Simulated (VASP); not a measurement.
OSZICAR of a VASP run on HfO2 (space group P4_2/nmc):

File OSZICAR:
```
       N       E                     dE             d eps       ncg     rms          rms(c)
DAV:   1     0.259313807128E+03    0.25931E+03   -0.22034E+04  4784   0.140E+03
DAV:   2    -0.575480388300E+02   -0.31686E+03   -0.30914E+03  5920   0.390E+02
DAV:   3    -0.725212341919E+02   -0.14973E+02   -0.14936E+02  5416   0.824E+01
DAV:   4    -0.727063288069E+02   -0.18509E+00   -0.18481E+00  5704   0.994E+00
DAV:   5    -0.727092641537E+02   -0.29353E-02   -0.29326E-02  5532   0.112E+00    0.901E+01
DAV:   6    -0.619659955241E+02    0.10743E+02   -0.56551E+01  5140   0.457E+01    0.711E+01
DAV:   7    -0.618900243385E+02    0.75971E-01   -0.26886E+00  5640   0.113E+01    0.397E+01
DAV:   8    -0.618868511304E+02    0.31732E-02   -0.19040E-01  5192   0.355E+00    0.135E+01
DAV:   9    -0.618748353348E+02    0.12016E-01   -0.35947E-02  5552   0.125E+00    0.141E+00
DAV:  10    -0.618713946901E+02    0.34406E-02   -0.79403E-03  4872   0.678E-01    0.692E-01
DAV:  11    -0.618715337495E+02   -0.13906E-03   -0.11448E-03  5756   0.218E-01    0.756E-02
DAV:  12    -0.618715999305E+02   -0.66181E-04   -0.45737E-05  5276   0.490E-02    0.325E-02
DAV:  13    -0.618716334884E+02   -0.33558E-04   -0.37028E-05  5188   0.392E-02    0.741E-03
DAV:  14    -0.618716338877E+02   -0.39933E-06   -0.91029E-07  4240   0.551E-03
   1 F= -.61871634E+02 E0= -.61871634E+02  d E =-.302640E-11  mag=    -0.0000    -0.0000     0.0000
```

Q: Which electronic solver shows in the log?

A: It is blocked Davidson (ALGO = Normal, or the opening steps of other solvers). The INCAR had ALGO = Normal.

Q: How was spin treated?

A: With non-collinear spinors: mag has three components.

Q: Can the final energy be trusted as converged?

A: The run converged. It stopped with EDIFF = 1E-6, NELM = 100 (PBE GGA with spin-orbit coupling, plane waves, VASP's PBE PAW potentials (set 64)).

The structure comes from a computed database's HfO2 entry; how it stands against other phases isn't given here. The cell was not relaxed at this level. The run is one of a series of settings (GGA_COMPAT = .FALSE., LNONCOLLINEAR = .TRUE., LSORBIT = .TRUE., MAGMOM = 0.0 0.0 0.0 0.0 0.0 0.0 0.0 0.0 0.0 0.0 0.0 0.0 0.0 0.0 0.0 0.0 0.0 0.0, program vasp_ncl against the base run), some of them coarse on purpose.
